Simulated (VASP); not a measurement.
# VASP 6.6.1 run: LaP

INCAR

```
SIGMA = 0.1
GGA = PE
LREAL = .FALSE.
NELM = 62
IBRION = -1
NSW = 0
ISIF = 2
PREC = Medium
LCHARG = .FALSE.
NBANDS = 12
LASPH = .TRUE.
LWAVE = .FALSE.
EDIFF = 1E-7
ISMEAR = -1
ENCUT = 520
```

KPOINTS

```
KPOINTS created by Atomic Simulation Environment
0
Gamma
6 6 6
0 0 0
```

POSCAR

```
La P
 1.0000000000000000
     0.0000000000000000    3.3164089844000002    3.3164089844000002
     3.3495730741999998    0.0000000000000000    3.3164089844000002
     3.3495730741999998    3.3164089844000002    0.0000000000000000
 La  P
   1   1
Cartesian
  0.0000000000000000  0.0000000000000000  0.0000000000000000
  1.6747865371000004  1.6582044922000005  1.6582044922000005
```

The recommended PBE PAW datasets give the neutral cell 16 valence electrons.

Command

```
mpirun -np 1 vasp_std
```

OSZICAR

```
N       E                     dE             d eps       ncg     rms          rms(c)
DAV:   1     0.148638375673E+03    0.14864E+03   -0.55668E+03   720   0.152E+03
DAV:   2     0.554949634160E+01   -0.14309E+03   -0.13983E+03  1008   0.239E+02
DAV:   3    -0.125238723446E+02   -0.18073E+02   -0.17580E+02   968   0.118E+02
DAV:   4    -0.133801762472E+02   -0.85630E+00   -0.85248E+00  1344   0.234E+01
DAV:   5    -0.134373101640E+02   -0.57134E-01   -0.57052E-01  1088   0.569E+00    0.467E+00
DAV:   6    -0.125574134227E+02    0.87990E+00   -0.32867E+00  1200   0.932E+00    0.319E+00
DAV:   7    -0.125126942922E+02    0.44719E-01   -0.32127E-01  1336   0.382E+00    0.158E+00
DAV:   8    -0.125236943684E+02   -0.11000E-01   -0.99126E-02  1352   0.355E+00    0.390E-01
DAV:   9    -0.125244864513E+02   -0.79208E-03   -0.14939E-02  1432   0.124E+00    0.231E-01
DAV:  10    -0.125256300631E+02   -0.11436E-02   -0.29517E-03  1208   0.696E-01    0.102E-01
DAV:  11    -0.125257334769E+02   -0.10341E-03   -0.12606E-03  1288   0.401E-01    0.294E-02
DAV:  12    -0.125257685628E+02   -0.35086E-04   -0.17082E-04  1344   0.138E-01    0.954E-03
DAV:  13    -0.125257761602E+02   -0.75974E-05   -0.12410E-05   976   0.298E-02    0.475E-03
DAV:  14    -0.125257766767E+02   -0.51650E-06   -0.36912E-06  1200   0.173E-02    0.127E-03
DAV:  15    -0.125257767059E+02   -0.29220E-07   -0.38675E-07  1140   0.660E-03
   1 F= -.12525777E+02 E0= -.12525668E+02  d E =-.216839E-03
```

From OUTCAR

```
k-points           NKPTS =     30   k-points in BZ     NKDIM =     30   number of bands    NBANDS=     12

   NELECT =      16.0000    total number of electrons

   dimension x,y,z NGX =    28 NGY =   28 NGZ =   28
   dimension x,y,z NGXF=    36 NGYF=   40 NGZF=   40

  energy-cutoff  :      520.00
  volume of cell :       73.68
      direct lattice vectors                 reciprocal lattice vectors
     0.000000000  3.316408984  3.316408984    -0.149272755  0.150765482  0.150765482
     3.349573074  0.000000000  3.316408984     0.149272755 -0.150765482  0.150765482
     3.349573074  3.316408984  0.000000000     0.149272755  0.150765482 -0.150765482

 k-points in reciprocal lattice and weights: KPOINTS created by Atomic Simulation Env
   0.00000000  0.00000000  0.00000000       0.005
   0.16666667  0.00000000  0.00000000       0.037
   0.33333333 -0.00000000 -0.00000000       0.037
   0.50000000  0.00000000  0.00000000       0.019
   0.16666667  0.16666667  0.00000000       0.019
   0.33333333  0.16666667 -0.00000000       0.074
   0.50000000  0.16666667 -0.00000000       0.074
  -0.33333333  0.16666667  0.00000000       0.074
   ...

 E-fermi :   4.4164

 k-point     1 :       0.0000    0.0000    0.0000
  band No.  band energies     occupation
      1     -28.2320      2.00000
      2     -11.8937      2.00000
      3     -11.8937      2.00000
      4     -11.8928      2.00000
      5      -4.6935      2.00000
      6       2.4567      2.00000
      7       2.4694      2.00000
      8       2.4694      2.00000
      9       5.4202      0.00009
     10       6.4749      0.00000
     11       6.4829      0.00000
     12       6.4902      0.00000

 k-point     2 :       0.1667    0.0000    0.0000
  band No.  band energies     occupation
      1     -28.2286      2.00000
      2     -11.9691      2.00000
      3     -11.9022      2.00000
      4     -11.9021      2.00000
      5      -4.5462      2.00000
      6       2.3180      2.00000
      7       2.5689      2.00000
      8       2.5804      2.00000
      9       5.8205      0.00000
     10       6.3239      0.00000
     11       6.3539      0.00000
     12       6.4593      0.00000

 k-point     3 :       0.3333   -0.0000   -0.0000
  band No.  band energies     occupation
      1     -28.2217      2.00000
      2     -12.1131      2.00000
      3     -11.9203      2.00000
      4     -11.9188      2.00000
      5      -4.2772      2.00000
      6       2.3673      2.00000
      7       2.7582      2.00000
      8       2.7791      2.00000
      9       6.1100      0.00000
     10       6.2677      0.00000
     11       6.2828      0.00000
     12       6.4161      0.00000

 k-point     4 :       0.5000    0.0000    0.0000
  band No.  band energies     occupation
      1     -28.2182      2.00000
      2     -12.1818      2.00000
      3     -11.9293      2.00000
      4     -11.9271      2.00000
      5      -4.1573      2.00000
      6       2.5759      2.00000
      7       2.8336      2.00000
      8       2.8610      2.00000
      9       6.1159      0.00000
     10       6.3102      0.00000
     11       6.3284      0.00000
     12       6.3334      0.00000

 ...

  Total       -0.3325297     -0.3036646     -0.3036646      0.0000000      0.0000000      0.0000000
  in kB       -7.2307833     -6.6031192     -6.6031192      0.0000000      0.0000000      0.0000000
  external PRESSURE =      -6.8123406 kB  Pullay stress =       0.0000000 kB

 POSITION                                       TOTAL-FORCE (eV/Angst)
 -----------------------------------------------------------------------------------
      0.00000      0.00000      0.00000         0.000000      0.000000      0.000000
      1.67479      1.65820      1.65820        -0.000000     -0.000000      0.000000
 -----------------------------------------------------------------------------------
    total drift:                               -0.000010      0.000014      0.000015

  FREE ENERGIE OF THE ION-ELECTRON SYSTEM (eV)
  ---------------------------------------------------
  free  energy   TOTEN  =       -12.5257767059 eV

  energy  without entropy=      -12.5255598667  energy(sigma->0) =      -12.52566829
```

It converged. Results: gap between bands v and c on the k mesh 1.53 eV; least direct gap on the k mesh 1.53 eV; pressure -0.7 GPa. Band v is the last that the valence electrons fill when counted band by band, and c is the next.

On sound settings PBE gives a gap of 1.53 eV on its mesh and a pressure of -0.7 GPa for the intended cell.

The run took about 18 s on one core of a shared host (Intel Xeon Platinum 8488C) and held 0.16 GiB at most.
